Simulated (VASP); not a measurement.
Level of theory: PBE GGA, VASP's PBE PAW potentials (set 64) (plane waves; VASP).

VASP ran on this input.

File POSCAR:
```
AlB2
1
    1.4658976546    -2.5390086673     0.0000000000
    1.4658976546     2.5390086673     0.0000000000
    0.0000000000     0.0000000000     3.1544149304
Al B
1 2
Direct
  0.0000000000   0.0000000000   1.0000000000
  0.3333330000   0.6666670000   0.5000000000
  0.6666670000   0.3333330000   0.5000000000
```

**KPOINTS**
```
Automatic mesh
0
G
12 12 10
0 0 0
```

**INCAR**
```
ALGO = Normal
EDIFF = 1E-6
EDIFFG = -0.02
ENCUT = 620
GGA = PE
IBRION = 2
ISIF = 3
ISMEAR = 1
LASPH = .TRUE.
LCHARG = .FALSE.
LREAL = .FALSE.
LWAVE = .FALSE.
NELM = 100
NSW = 40
PREC = Accurate
PSTRESS = 200
SIGMA = 0.1
SYSTEM = AlB2
```

POTCAR, in this order: Al B (PBE.64 set). Program: vasp_std.

Task: Estimate the energy per atom (σ→0), band gap (on the k-mesh).

Result: 
The energy per atom (σ→0) is -5.718 eV/atom. The band gap (on the k-mesh) comes out as none (metal, semimetal or under 0.01 eV). The pressure is 199.7 kbar, close to the 200 kbar set by PSTRESS.

**OSZICAR**
```
...
DAV:   5    -0.188553871238E+02   -0.29004E-06   -0.28989E-06  2496   0.119E-02    0.595E+00
DAV:   6    -0.173809953502E+02    0.14744E+01   -0.30279E+00  2064   0.108E+01    0.282E+00
DAV:   7    -0.171584302174E+02    0.22257E+00   -0.10516E+00  2392   0.632E+00    0.963E-01
DAV:   8    -0.171551185714E+02    0.33116E-02   -0.15785E-02  2104   0.139E+00    0.209E-01
DAV:   9    -0.171548893390E+02    0.22923E-03   -0.16654E-03  2496   0.264E-01    0.747E-02
DAV:  10    -0.171548843146E+02    0.50244E-05   -0.49616E-05  2264   0.623E-02    0.231E-02
DAV:  11    -0.171548847656E+02   -0.45098E-06   -0.22862E-06  2464   0.151E-02
   1 F= -.14223748E+02 E0= -.14223845E+02  d E =-.142237E+02
```

The compound is AlB2 in the AlB2 type structure. It was relaxed first under an external pressure of 20 GPa. The electron count is odd and the run is not spin-polarised, which forces a metal. With PSTRESS set, F and E0 in the last line of OSZICAR include the pressure–volume term; the energy per atom given above leaves it out.
